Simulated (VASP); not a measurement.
Method: PBE GGA, VASP's PBE PAW potentials (set 64) (plane waves; VASP).

VASP ran on this input.

**KPOINTS**
```
Automatic mesh
0
Gamma
1 1 1
0 0 0
```

INCAR:
```
! general
SYSTEM     = Ga36CN35
PREC       = Normal
ENCUT      = 400
LREAL      = Auto
LASPH      = .TRUE.   ! aspherical one-centre terms
ISYM       = 0
NELECT     = 289.0

! electronic loop
EDIFF      = 1E-6   ! SCF stop (eV)
NELM       = 100   ! most electronic steps
NELMIN     = 4
ALGO       = Fast
LMAXMIX    = 4   ! l cut-off of mixed one-centre charges

! smearing
ISMEAR     = 0
SIGMA      = 0.05   ! width (eV)

! functional
GGA        = PE   ! PBE

! spin
ISPIN      = 2   ! spin-polarised
MAGMOM     = 72*0.0139
NUPDOWN    = 1

! output
LWAVE      = .TRUE.
LCHARG     = .FALSE.
LORBIT     = 11   ! lm-projected

! other
LHYPERFINE = .TRUE.
```

**POSCAR**
```
Ga36CN35
1
    4.8683178924    -8.4321738171     0.0000000000
    4.8683178924     8.4321738171     0.0000000000
    0.0000000000     0.0000000000    10.5562839808
Ga N C
36 35 1
Direct
  0.2233272998   0.1114137787   0.2507606686
  0.1110148006   0.2221501243   0.0007219285
  0.2219571962   0.1107907123   0.7502652863
  0.1116646911   0.2224519418   0.4994755599
  0.2234709216   0.4449074327   0.2507618447
  0.1110966693   0.5554650152   0.0006706704
  0.2219571447   0.4443216911   0.7503541466
  0.1109617596   0.5553184520   0.4998577079
  0.2222170964   0.7776448413   0.2504145446
  0.1110805968   0.8889286872   0.0006733181
  0.2222019654   0.7777143758   0.7500884636
  0.1108452829   0.8888094704   0.4998531150
  0.5546595278   0.1113193565   0.2506958042
  0.4444776936   0.2222602032   0.9993065812
  0.5551051096   0.1104679496   0.7503459777
  0.4455432685   0.2248689853   0.4999132534
  0.5555471403   0.4440438389   0.2534492135
  0.4445216842   0.5552608320   0.9993978373
  0.5555427825   0.4442453160   0.7478031013
  0.4455798519   0.5535424576   0.4999910442
  0.5545326305   0.7759267968   0.2507590965
  0.4445255077   0.8887904417   0.0006405495
  0.5551300556   0.7773581708   0.7502999929
  0.4443847389   0.8886961998   0.4997937746
  0.8885616459   0.1109035736   0.2508428067
  0.7777797909   0.2222442991   0.0006971739
  0.8884718253   0.1109801989   0.7495785956
  0.7769539243   0.2228263963   0.4993862849
  0.8885202080   0.4452268178   0.2507289481
  0.7776419674   0.5554850492   0.9993849077
  0.8891282516   0.4447430210   0.7503158563
  0.7747513010   0.5540959355   0.4999401020
  0.8883508364   0.7763536724   0.2507302739
  0.7777809946   0.8889147850   0.0006514432
  0.8890647716   0.7778879849   0.7502540840
  0.7770443683   0.8877668796   0.4993716865
  0.2203216142   0.1088916792   0.4387097053
  0.1109035171   0.2219698032   0.1889808457
  0.2213839354   0.1107692478   0.9384931875
  0.1107188115   0.2219758233   0.6883052368
  0.2203642419   0.4446299964   0.4386878569
  0.1111716923   0.5553585409   0.1886409305
  0.2214362840   0.4438621716   0.9385840904
  0.1111741722   0.5555802952   0.6886741307
  0.2219825110   0.7776287646   0.4385698548
  0.1110131862   0.8887358055   0.1886504059
  0.2221811566   0.7777488189   0.9385934647
  0.1111236312   0.8887527608   0.6886498366
  0.5546994393   0.1087452224   0.4386665789
  0.4437339405   0.2208173527   0.1857634145
  0.5559698369   0.1106619107   0.9385451173
  0.4431533231   0.2197682543   0.6907165603
  0.4438396786   0.5555750867   0.1858052945
  0.5556346130   0.4443141874   0.9369677857
  0.4431190657   0.5561252445   0.6907254504
  0.5547019414   0.7788117263   0.4387126620
  0.4444664358   0.8885844340   0.1885818232
  0.5559390160   0.7783073475   0.9385262337
  0.4441760679   0.8884768695   0.6886770147
  0.8884601429   0.1109982088   0.4390328790
  0.7776187255   0.2222615865   0.1889224904
  0.8887708956   0.1110436375   0.9384044144
  0.7775008200   0.2223019881   0.6883483037
  0.8908533958   0.4449893215   0.4386538852
  0.7789179626   0.5560247632   0.1858520879
  0.8892446619   0.4440506708   0.9385639156
  0.7799120102   0.5567226500   0.6906575186
  0.8907796260   0.7792784626   0.4386738806
  0.7775849328   0.8885625057   0.1889706605
  0.8891621120   0.7785442938   0.9384991778
  0.7774847914   0.8887115279   0.6882740725
  0.5554465105   0.4441373560   0.4397475893
```

POTCAR, in this order: Ga N C (PBE.64 set). Program: vasp_gam. Read from the step before: WAVECAR.

The run wrote:

File OSZICAR:
```
       N       E                     dE             d eps       ncg     rms          rms(c)
DAV:   1    -0.423184227133E+03   -0.42318E+03   -0.10792E-06   496   0.290E-03    0.738E-04
RMM:   2    -0.423184227117E+03    0.15356E-07   -0.28514E-07   404   0.126E-03    0.463E-04
RMM:   3    -0.423184227097E+03    0.20565E-07   -0.28039E-08   195   0.495E-04    0.238E-04
RMM:   4    -0.423184227092E+03    0.41691E-08   -0.49491E-08   218   0.543E-04
   1 F= -.42318423E+03 E0= -.42318423E+03  d E =-.174078E-11  mag=     1.0000
```

File OUTCAR:
```
------------------------ aborting loop because EDIFF is reached ----------------------------------------
  FORCE on cell =-STRESS in cart. coord.  units (eV):
  Direction    XX          YY          ZZ          XY          YZ          ZX
  --------------------------------------------------------------------------------------
  Total       16.0239506     16.3637984      8.1606882     -0.0355459      0.0297759     -0.0151249
  in kB       29.6224271     30.2506814     15.0861294     -0.0657114      0.0550448     -0.0279603
  external PRESSURE =      24.9864126 kB  Pullay stress =       0.0000000 kB
  volume of cell :      866.68
      direct lattice vectors                 reciprocal lattice vectors
     4.868317892 -8.432173817  0.000000000     0.102704879 -0.059296690  0.000000000
     4.868317892  8.432173817  0.000000000     0.102704879  0.059296690  0.000000000
     0.000000000  0.000000000 10.556283981     0.000000000  0.000000000  0.094730305
 POSITION                                       TOTAL-FORCE (eV/Angst)
 -----------------------------------------------------------------------------------
      1.62963     -0.94367      2.64710        -0.001598      0.007677     -0.003967
      1.62195      0.93711      0.00762        -0.000396     -0.005748     -0.011024
      1.61992     -0.93738      7.92001        -0.001763     -0.005164      0.005248
      1.62659      0.93418      5.27261        -0.017734      0.007550     -0.013811
      3.25388      1.86719      2.64711        -0.006843      0.008099     -0.003946
      3.24503      3.74699      0.00708        -0.006667      0.004334      0.000448
      3.24366      1.87502      7.92095         0.004499      0.003363      0.002777
      3.24366      3.74689      5.27664        -0.001023      0.003878     -0.000374
      4.86765      4.68346      2.64345        -0.004296      0.000793      0.002992
      4.86836      6.55895      0.00711        -0.009442      0.004514     -0.009032
      4.86791      4.68418      7.91815        -0.009796      0.009818     -0.002936
      4.86664      6.55993      5.27659         0.003078     -0.005626      0.000857
      3.24220     -3.73832      2.64642         0.003525      0.000089     -0.000606
      3.24589     -1.87378     10.54896        -0.001159      0.000373      0.015280
      3.24022     -3.74926      7.92087         0.006157      0.005770     -0.002991
      3.26378     -1.86076      5.27723         0.012040      0.002063      0.004097
      4.86633     -0.94022      2.67548        -0.002230      0.013524      0.009666
      4.86726      0.93377     10.54993        -0.000716      0.001091      0.003791
      4.86729     -0.93848      7.89402         0.003325      0.005512      0.005883
      4.86405      0.91036      5.27805         0.003302      0.009366     -0.007166
      6.47710      1.86683      2.64708         0.003530     -0.001043     -0.007105
      6.49101      3.74612      0.00676         0.011392      0.010097     -0.006610
      6.48698      1.87387      7.92038         0.004389      0.004412      0.000575
      6.48986      3.74651      5.27597        -0.011189     -0.005151      0.003432
      4.86571     -6.55735      2.64797        -0.001322     -0.004795     -0.001586
      4.86844     -4.68437      0.00736        -0.004235     -0.008660     -0.021090
      4.86565     -6.55594      7.91276         0.007135     -0.003659      0.004986
      4.86725     -4.67250      5.27166         0.001403     -0.017487      0.004827
      6.49310     -3.73793      2.64677        -0.005421      0.001466     -0.002378
      6.49009     -1.87327     10.54979         0.004962     -0.001941      0.001628
      6.49371     -3.74713      7.92055        -0.009599     -0.009104      0.003547
      6.46925     -1.86060      5.27751         0.005286     -0.005732     -0.004818
      8.10431     -0.94438      2.64678        -0.002023      0.002636     -0.002826
      8.11400      0.93710      0.00688        -0.005806     -0.000123     -0.000674
      8.11526     -0.93746      7.91990        -0.002116     -0.000357      0.007852
      8.10483      0.93363      5.27151         0.003589     -0.001529     -0.003644
      1.60271     -0.93960      4.63114         0.001405     -0.003122     -0.001932
      1.62053      0.93653      1.99494         0.004261     -0.005084      0.001720
      1.61703     -0.93272      9.90700        -0.000300     -0.007023      0.006782
      1.61966      0.93814      7.26595         0.004940     -0.006249      0.001504
      3.23740      1.89105      4.63091         0.006248     -0.006963      0.002792
      3.24488      3.74546      1.99135         0.006073      0.001634      0.001982
      3.23888      1.87553      9.90796         0.005287      0.007392      0.000577
      3.24597      3.74731      7.26984         0.000656      0.006084      0.004785
      4.86643      4.68531      4.62967         0.006203     -0.008570     -0.001102
      4.86710      6.55789      1.99145         0.003025     -0.008669     -0.000910
      4.86798      4.68464      9.90806         0.001643     -0.005256     -0.004437
      4.86772      6.55710      7.26958        -0.005352     -0.002942      0.004117
      3.22986     -3.76036      4.63069         0.007318      0.001882     -0.003439
      3.23525     -1.87967      1.96097        -0.003655     -0.001262      0.008159
      3.24538     -3.75491      9.90755        -0.005732      0.002118      0.005308
      3.22731     -1.88362      7.29140         0.007159      0.005356     -0.005610
      4.86547      0.94217      1.96141         0.001585      0.010626      0.007464
      4.86807     -0.93867      9.89090        -0.003925      0.003812      0.004288
      4.86464      0.95289      7.29149         0.007729      0.001926     -0.005285
      6.49197      1.88973      4.63118         0.007851      0.003291      0.001192
      6.48972      3.74488      1.99072        -0.004063      0.004782      0.009729
      6.49554      1.87505      9.90735        -0.003731      0.002586      0.004131
      6.48778      3.74642      7.26987         0.001582     -0.000133     -0.004171
      4.86568     -6.55569      4.63456        -0.000094     -0.001863     -0.007577
      4.86774     -4.68287      1.99432        -0.003856     -0.004817      0.007591
      4.86741     -6.55793      9.90606         0.005487      0.002544      0.002710
      4.86736     -4.68153      7.26640        -0.001794     -0.007575     -0.009937
      6.50331     -3.75960      4.63055         0.000867     -0.003232      0.004305
      6.49893     -1.87947      1.96191        -0.008501     -0.000191     -0.000328
      6.49091     -3.75395      9.90775        -0.000986     -0.000689     -0.000790
      6.50716     -1.88197      7.29078        -0.008239     -0.003447     -0.000283
      8.13037     -0.94020      4.63077        -0.000715     -0.000790      0.001043
      8.11134      0.93578      1.99483        -0.005504      0.004784      0.000259
      8.11892     -0.93275      9.90706         0.003137     -0.010875      0.005096
      8.11157      0.93788      7.26562         0.002255     -0.004007     -0.002931
      4.86629     -0.93858      4.64210        -0.000502      0.003635     -0.008101
 -----------------------------------------------------------------------------------
    total drift:                                0.053156      0.042707     -0.240142
  FREE ENERGIE OF THE ION-ELECTRON SYSTEM (eV)
  ---------------------------------------------------
  free  energy   TOTEN  =      -423.1842270924 eV

  energy  without entropy=     -423.1842270924  energy(sigma->0) =     -423.18422709

 total charge

# of ion       s       p       d       tot
------------------------------------------
    1        0.999   1.350   0.358   2.707
    2        1.000   1.356   0.360   2.716
    3        1.000   1.365   0.365   2.730
    4        0.998   1.351   0.359   2.708
    5        0.999   1.350   0.358   2.707
    6        1.000   1.357   0.361   2.717
    7        1.000   1.365   0.365   2.730
    8        1.001   1.377   0.371   2.748
    9        1.000   1.354   0.360   2.714
   10        1.000   1.356   0.361   2.717
   11        0.999   1.357   0.361   2.717
   12        1.001   1.377   0.371   2.749
...
```
(Selected blocks of OUTCAR.)

OUTCAR:
```
 val. band max:        4.2638042335   @ k =   0.0000   0.0000   0.0000

 cond. band min:       4.3113392763   @ k =   0.0000   0.0000   0.0000


 Fermi energy:         4.5026456957

 spin component 1

 k-point     1 :       0.0000    0.0000    0.0000
  band No.  band energies     occupation
      1     -12.8904      1.00000
      2     -12.0387      1.00000
      3     -11.9989      1.00000
      4     -11.6722      1.00000
      5     -11.6493      1.00000
      6     -11.6490      1.00000
      7     -11.6018      1.00000
      8     -11.6006      1.00000
      9     -11.4586      1.00000
     10     -11.0034      1.00000
     11     -10.9971      1.00000
     12     -10.9904      1.00000
     13     -10.9895      1.00000
     14     -10.9546      1.00000
     15     -10.9539      1.00000
     16     -10.9298      1.00000
     17     -10.9277      1.00000
     18     -10.9113      1.00000
     19     -10.9099      1.00000
     20     -10.8776      1.00000
     21     -10.7428      1.00000
     22     -10.5531      1.00000
     23     -10.2808      1.00000
     24     -10.2726      1.00000
     25     -10.2329      1.00000
     26     -10.2314      1.00000
     27     -10.1914      1.00000
     28     -10.1896      1.00000
     29     -10.1315      1.00000
     30     -10.1132      1.00000
     31     -10.0999      1.00000
     32     -10.0938      1.00000
     33     -10.0932      1.00000
     34     -10.0454      1.00000
     35     -10.0440      1.00000
     36      -6.7879      1.00000
     37      -4.0990      1.00000
     38      -3.3539      1.00000
     39      -3.3281      1.00000
     40      -3.3278      1.00000
     41      -3.3273      1.00000
     42      -3.1683      1.00000
     43      -3.1546      1.00000
     44      -3.1540      1.00000
     45      -3.1016      1.00000
     46      -3.1010      1.00000
     47      -3.0295      1.00000
     48      -2.8285      1.00000
     49      -2.8006      1.00000
...
```

At this cut-off the stress carries a Pulay error, which pulls relaxed volumes low. The cell is charged, with a uniform compensating background, so its total energy and pressure aren't those of an isolated defect.  The supercell is sampled at Γ alone, which is coarse: total energies, pressure and levels can be off, energies of defects by several tenths of an eV.

The cell is a supercell with a defect, built from GaN (wurtzite): C_N, charge -2. The unpaired electron isn't bound at the carbon: it fills a conduction-band-like state spread over the whole cell, so this is in effect C_N at charge -1 plus a free electron. The "val. band max" printed above is that electron's level, and its distance to the "cond. band min" is not the gap of GaN.
